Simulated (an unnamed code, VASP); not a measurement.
## TiS2 (1T-TiS2 monolayer) in two plane-wave programs

One calculation is typed for both programs; each brings its own data sets. How far apart do they land? Of the first pair: The structure shown is the start of the unnamed-code relaxation below; VASP solves that cell, so the two are compared at the walk's first step.

Calculated with the unnamed code; plane waves, with VASP 6.6.1 beside it; PBE with D3(BJ).

## (1) The structure

The cell holds 3 atoms: 2 S and 1 Ti. Cell: a = 3.410 Å, b = 3.410 Å, c = 37.214 Å, α = 90.0°, β = 90.0°, γ = 120.0°. Vacuum lies along c.

## (2) the unnamed code: relaxation, PBE with D3(BJ)

The unnamed code runs on its default PAW (the set named soft_2) files.

The two programs are compared at the cell with which this relaxation starts, whose forces are those of its first step.

File input.yaml:

```yaml
crystal:
  lattice:
    - [3.41, 0.0, 0.0]
    - [-1.705, 2.9531466269, 0.0]
    - [0.0, 0.0, 37.2138828937]
  atoms:
    - { symbol: S, position: [0.6666666667, 0.3333333333, 0.4581623489] }
    - { symbol: Ti, position: [0.0, 0.0, 0.5] }
    - { symbol: S, position: [0.3333333333, 0.6666666667, 0.5418376511] }
  periodic: [true, true, false]
kpoints:
  mp_grid: { grid: [12, 12, 1] }
hamiltonian:
  xc: pbe
  dispersion: d3bj
scf:
  occupations: { method: fermi_dirac, width: 0.05 }
  convergence: { dr2_threshold: 1.0e-09 }
relax:
  f_tol: 0.004
  max_steps: 90
  cell: {}
output:
  write_potential: true
  write_density: true
  volumetric_format: npy
```

Run with:

```
dft run input.yaml --threads 4 --pin off --max-ram 6144MiB --backend cpu --events-out ev --progress --plain --runs-dir out
```

Numbers of over 12 decimals in the logs are rounded to 6 here.

What it wrote:

```text
Warning: relax.cell: scf.convergence.dr2_threshold = 1e-9 eV is looser than the 1.74445050681e-10 eV advised for a relaxation that steers and ends on the stress (1e-10 eV for each atom of the cell: 3, times the square of relax.cell.stress_2d_tol = 0.05 N/m over 13.1 Å (the atoms' height at the walk's start and 5 Å past either face), 3.813e-2 GPa, over a crystal's default 0.05). What an SCF threshold leaves in a stress goes as its square root, and in the free energy as the threshold itself, and one threshold admits the most on a small cell: [figures from the program's tests cut] Set scf.convergence.dr2_threshold to 1.74445050681e-10 eV or tighter. [rest of the remark cut]
Engine: dft, aarch64-unknown-linux-gnu
Pseudopotentials: kind: paw
Pseudopotential: S, paw, valence charge 6, recommended cutoff 420 eV (normal), S.paw
Pseudopotential: Ti, paw, valence charge 12, recommended cutoff 420 eV (normal), Ti.paw
Functional definition: PBE
  parameter kappa = 0.804
  parameter beta = 0.066725
  exchange = pbe_x(kappa = kappa, mu = beta*pi^2/3)
  correlation = pbe_c(beta = beta)
Crystal: 3 atoms, lattice volume = 374.752 Å³
Basis set: ecut = 420 eV, 7349 PW (Γ), exchange–correlation on 48×48×500 points (8 copies of the dense FFT grid, shifted against one another)
Bands: 16, of which v1, the nominal top of the filled ones, is band 12 counted from 1 (11 counted from 0)
Symmetry: 12 space group operations
Space group: P-3m1 (ITA 164), of the structure as read, at distance tolerance 7.2e-5 Å
k-points: 19 of 144
Non-local potential: S, projectors of the file, l = 0: 2, l = 1: 2, l = 2: 2
Non-local potential: Ti, projectors of the file, l = 0: 3, l = 1: 2, l = 2: 3, l = 3: 1
PAW form: soft (Blöchl's): semilocal exchange-correlation on the pseudo side does not see the compensation charge
PAW one-centre angular grid: S, 110 points (default); XC on 64 Gauss nodes
PAW one-centre angular grid: Ti, 590 points (default); XC on 64 Gauss nodes
Initial density: superposition of atomic densities (neutral atoms: chi_scale 0, normalization atom), corrected by the library's trained network
Initial wavefunctions: pseudopotential atomic-orbital guess
Functional: x = pbe(κ = 0.804, μ = 0.219515), c = pbe(β = 0.066725)
SCF iter   1: F=—  HF=-4308.275966 eV  |F-HF|=—  |Δ(HF+E_count)|=         —  Δρ=8.10e-4  dr2=3.51e-3  ethr=1.77e-3  ⟨swp⟩=12.1  Hψ=2554  notcnv=0
preconditioner: auto → LDOS  [metal: Δε(μ)=0.108 eV  Ē_g=6.577 eV  σ=0.050 eV  W_gap=0.43  n_scr=20 (ndim 8)  ℏωp=7.7 eV  f_vac=0.808  D(μ)=0.72/eV (n_scr^D=6)  β→1.0]
SCF iter   2: F=—  HF=-4308.277977 eV  |F-HF|=—  |Δ(HF+E_count)|=   2.01e-3  Δρ=1.06e-3  dr2=1.03e-2  ethr=1.46e-5  ⟨swp⟩=3.1  Hψ=899  notcnv=0
SCF iter   3: F=—  HF=-4308.277124 eV  |F-HF|=—  |Δ(HF+E_count)|=   8.53e-4  Δρ=3.43e-4  dr2=1.25e-3  ethr=1.46e-5  ⟨swp⟩=2.1  Hψ=499  notcnv=0
SCF iter   4: F=—  HF=-4308.277009 eV  |F-HF|=—  |Δ(HF+E_count)|=   1.15e-4  Δρ=7.61e-5  dr2=4.53e-5  ethr=5.20e-6  ⟨swp⟩=2.2  Hψ=447  notcnv=0
SCF iter   5: F=—  HF=-4308.276951 eV  |F-HF|=—  |Δ(HF+E_count)|=   5.81e-5  Δρ=1.18e-5  dr2=7.32e-7  ethr=1.89e-7  ⟨swp⟩=2.4  Hψ=515  notcnv=0
SCF iter   6: F=—  HF=-4308.276872 eV  |F-HF|=—  |Δ(HF+E_count)|=   7.88e-5  Δρ=3.59e-6  dr2=7.17e-8  ethr=3.05e-9  ⟨swp⟩=3.3  Hψ=677  notcnv=0
SCF iter   7: F=—  HF=-4308.276872 eV  |F-HF|=—  |Δ(HF+E_count)|=   5.26e-8  Δρ=1.57e-6  dr2=6.97e-9  ethr=2.99e-10  ⟨swp⟩=2.7  Hψ=505  notcnv=0
SCF iter   8: F=-4308.276872 eV  HF=-4308.276872 eV  |F-HF|=1.93e-9  |Δ(HF+E_count)|=   1.08e-8  Δρ=5.02e-7  dr2=9.20e-10  ethr=4.17e-12  ⟨swp⟩=11.6  Hψ=2375  notcnv=0
SCF 1 converged in 8 iterations: F = -4308.276872 eV  dr2 = 9.20e-10
  greatest PAW one-centre occupation: 0.999 electrons in one spin orbital (limit 2), on the Ti atom at site 1 (counted from 0), in its partial waves of l = 0
relax step   1: F+E_penalty+E_count = -4308.27687191 eV  Δ(F+E_penalty+E_count) = +0.000e0 eV  max|allowed force component| = 1.564e0 eV/Å  Δτ_max = 0.0000 Å  P = -4.189 N/m  Ω = 374.752 Å³  fix = [c, alpha, beta]  reactions: c -0.000 N/m  (8 SCF iters, accepted)
[...]
relax step   4: F+E_penalty+E_count = -4308.51593651 eV  Δ(F+E_penalty+E_count) = -2.715e-3 eV  max|allowed force component| = 2.397e-2 eV/Å  Δτ_max = 0.0042 Å  P = -0.260 N/m  Ω = 367.439 Å³  energy of the carried Pulay correction = +5.467e-5 eV  fix = [c, alpha, beta]  reactions: c -0.000 N/m  (8 SCF iters, accepted)
[...]
relax step   5: F+E_penalty+E_count = -4308.51626958 eV  Δ(F+E_penalty+E_count) = -3.331e-4 eV  max|allowed force component| = 2.111e-3 eV/Å  Δτ_max = 0.0008 Å  P = -0.004 N/m  Ω = 365.911 Å³  energy of the carried Pulay correction = +6.623e-5 eV  fix = [c, alpha, beta]  reactions: c -0.000 N/m  (7 SCF iters, accepted)
[...]
relax step   6: F+E_penalty+E_count = -4308.51619219 eV  Δ(F+E_penalty+E_count) = +7.739e-5 eV  max|allowed force component| = 2.144e-3 eV/Å  Δτ_max = 0.0000 Å  P = -0.003 N/m  Ω = 365.911 Å³  fix = [c, alpha, beta]  reactions: c -0.000 N/m  stress off target by 2.54e-3 N/m on what of the cell is left free  SCF on the basis re-selected at this cell (its energy is not comparable with the rows above)  (5 SCF iters)
basis re-selected at this cell: Δ(F+E_penalty+E_count) = +7.739e-5 eV, ΔP = +0.001 N/m vs the last step (what re-selecting the basis moved, of the pressure what is left beyond the Pulay correction that the steps carried, after the strain that the cell walked since its last selection, with what the two solves' SCF thresholds leave and, on support functions, any second-order correction that the steps lacked; it is no m [...]
SCF converged after 5 iterations
Free energy (F): -4308.516192 eV
Harris-Foulkes:  -4308.516192 eV  (|F-HF|=1.82e-12)
Internal energy: -4308.512337 eV  (E = F + TS)
E sigma→0 (E₀):  -4308.514264 eV
Entropy (-TS):   -0.003856 eV (-1.285 meV/atom)
Fermi energy:    -5.762693 eV
--- Per-component energies (eV) ---
  E_band       = -539.938741
  E_kinetic    = 485.828540
  E_local      = -43595.369669  (includes V_loc(G=0)·N_el)
  E_nonlocal   = 62.713700
  E_hartree    = 21491.683266
  E_xc         = -292.545205
  E_vxc        = -297.891352  (∫ρ·V_xc dr)
  E_paw        = -2246.857116  (= ΣΔE_a)
  E_vpaw       = -178.586486  (= ΣTr[D̂ρ^β])
  E_aug_tail   = 0.000136  (compensation charges beyond the density's cutoff)
  E_ewald      = 19786.866437
  E_disp       = -0.832426  (pairwise vdW)
  E_smearing   = -0.003856  (= −TS)
  E_closure    = 0.000000  (closes the sum)
  Σ components = -4308.516192   (vs F -4308.516192, Δ=0.00e0)
--- Forces (eV/Å), atoms counted from 1 ---
  atom   1  S      0.00000000     0.00000000    -0.00214439
  atom   2  Ti     0.00000000     0.00000000     0.00000000
  atom   3  S      0.00000000    -0.00000000     0.00214439
  max |Σ_I F_I| component: 3.70e-17 eV/Å
--- 2D stress c σ (N/m, compression-positive) ---
       -0.002544       0.000000      -0.000000
        0.000000      -0.002544      -0.000000
       -0.000000      -0.000000      -0.000000
  P = ½ c Tr σ = -0.0025 N/m
--- Band table (eV; the first three rows and the last of 19) ---
  k-point 0: bands = [... 8 lower, -8.4610, -7.2566, -5.6478, -5.6478, -5.2529, -5.2529, -4.6809, -2.0533]
  k-point 1: bands = [... 8 lower, -8.4323, -7.0298, -6.3809, -6.0691, -5.0851, -4.8482, -4.4994, -2.3543]
  k-point 2: bands = [... 8 lower, -8.3674, -7.5387, -6.7700, -6.5628, -5.1690, -4.4198, -4.1987, -2.7799]
  k-point 18: bands = [... 8 lower, -9.8323, -8.4620, -8.2001, -8.2001, -4.5005, -4.0743, -4.0743, -2.4401]
  the weakly bound empty levels are not read free of the cell's end (no_gap_told)
--- Relaxed structure (5 steps of the walk, 5 accepted, 1 SCFs on fresh bases) ---
  F+E_penalty+E_count = -4308.51619219 eV   max|allowed force component| = 2.144e-3 eV/Å   (the final SCF, on the basis selected at the relaxed cell)
  cell:  # Å, volume = 365.9115 Å³
    - [3.369537, 0, 0]
    - [-1.684768, 2.918105, 0]
    - [0, 0, 37.2138828937]
  atoms:
    - { symbol: S, position: [0.666667, 0.333333, 0.461528] }
    - { symbol: Ti, position: [0, 0, 0.5] }
    - { symbol: S, position: [0.333333, 0.666667, 0.538472] }
```

The job ended after 10 s (4 threads of Arm Neoverse V2, shared host; peak memory 0.67 GiB).

## (3) VASP: single point, PBE with D3(BJ), start cell, pair 1

The same cell, functional, mesh and smearing now go to VASP, with its own data sets.

Lines of VASP's logs that name or quote its potential files are left out.

File INCAR:

```
SYSTEM = TiS2
PREC = Accurate
ENCUT = 400
EDIFF = 1E-06
NELM = 120
ISMEAR = -1
SIGMA = 0.05
LREAL = .FALSE.
ALGO = Normal
GGA = PE
IVDW = 12
NBANDS = 18
LASPH = .TRUE.
LORBIT = 11
LWAVE = .FALSE.
LCHARG = .FALSE.
ISIF = 2
LDIPOL = .TRUE.
IDIPOL = 3
DIPOL = 0.5 0.5 0.5
LVHAR = .TRUE.
GGA_COMPAT = .FALSE.
NELMDL = -8
```

File POSCAR:

```
TiS2
1.0
    3.4100000000      0.0000000000      0.0000000000
   -1.7050000000      2.9531470000      0.0000000000
    0.0000000000      0.0000000000     37.2138830000
S Ti
2 1
Direct
    0.6666666102      0.3333332205      0.4581623476
    0.3333332205      0.6666664409      0.5418376524
    0.0000000000      0.0000000000      0.4999999866
```

File KPOINTS:

```
Automatic mesh
0
Gamma
12 12 1
0 0 0
```

Potentials, in the order of the species: S and Ti_sv (PBE family, release 64).

Run with:

```
mpirun -np 1 vasp_std
```

What it wrote:

```text
[banner, memory and clock lines left out]
running    1 mpi-ranks, on    1 nodes
 distrk:  each k-point on    1 cores,    1 groups
 distr:  one band on    1 cores,    1 groups

 POSCAR found type information on POSCAR S Ti
 POSCAR found :  2 types and       3 ions
 LDA part: xc-table for (Slater+PW92), standard interpolation
 POSCAR, INCAR and KPOINTS ok, starting setup
 FFT: planning ... GRIDC
 FFT: planning ... GRID_SOFT
 FFT: planning ... GRID
 WAVECAR not read
 entering main loop
       N       E                     dE             d eps       ncg     rms          rms(c)
DAV:   1     0.158314866038E+03    0.15831E+03   -0.94701E+03   852   0.798E+02
DAV:   2     0.224825690066E+01   -0.15607E+03   -0.15120E+03   956   0.222E+02
DAV:   3    -0.228738942273E+02   -0.25122E+02   -0.24899E+02  1208   0.822E+01
DAV:   4    -0.238593546199E+02   -0.98546E+00   -0.98387E+00   942   0.159E+01
DAV:   5    -0.239392231423E+02   -0.79869E-01   -0.79844E-01  1060   0.347E+00
DAV:   6    -0.239402169881E+02   -0.99385E-03   -0.99377E-03  1018   0.464E-01
DAV:   7    -0.239402476852E+02   -0.30697E-04   -0.30697E-04  1034   0.724E-02
DAV:   8    -0.239402480364E+02   -0.35121E-06   -0.35125E-06  1032   0.858E-03    0.136E+01
DAV:   9    -0.215251944231E+02    0.24151E+01   -0.39792E+01   832   0.468E+01    0.137E+01
DAV:  10    -0.203764283146E+02    0.11488E+01   -0.31783E+01   888   0.384E+01    0.656E+00
DAV:  11    -0.198235840202E+02    0.55284E+00   -0.51301E+00   740   0.176E+01    0.299E+00
DAV:  12    -0.198028667651E+02    0.20717E-01   -0.17953E-01   786   0.317E+00    0.204E+00
DAV:  13    -0.197500036923E+02    0.52863E-01   -0.28703E-01   842   0.364E+00    0.650E-01
DAV:  14    -0.197574396401E+02   -0.74359E-02   -0.49223E-02   784   0.167E+00    0.753E-01
[...]
DAV:  22    -0.197487644671E+02   -0.14779E-04   -0.43818E-06   806   0.185E-02    0.104E-02
DAV:  23    -0.197488124716E+02   -0.48004E-04   -0.47499E-06   850   0.136E-02    0.586E-03
DAV:  24    -0.197488228986E+02   -0.10427E-04   -0.76368E-07   630   0.352E-03    0.513E-03
DAV:  25    -0.197488389765E+02   -0.16078E-04   -0.13604E-06   630   0.932E-03    0.175E-03
DAV:  26    -0.197488422471E+02   -0.32706E-05   -0.11703E-07   494   0.286E-03    0.115E-03
DAV:  27    -0.197488473297E+02   -0.50826E-05   -0.13755E-07   544   0.119E-03    0.525E-04
DAV:  28    -0.197488499651E+02   -0.26354E-05   -0.74029E-08   536   0.965E-04    0.378E-04
DAV:  29    -0.197488506053E+02   -0.64027E-06   -0.18883E-08   452   0.672E-04
   1 F= -.20539309E+02 E0= -.20536232E+02  d E =-.615319E-02
```

(Continued in part 2 of 2.)

[Lines on the potential files, build, host, timing and source positions are cut from VASP's logs without a mark.]

[Logs are printed without paths, hosts, clocks, repeated set-up lines and the standing remarks that a program may print on its own settings, such as how far it seeks lower states.]

[Hosts, paths, dates, database ids (printed as entryN), source tags and the programs' standing remarks are cut or masked in the printed files.]

[VASP runs that did not converge can be left out without a line of their own.]
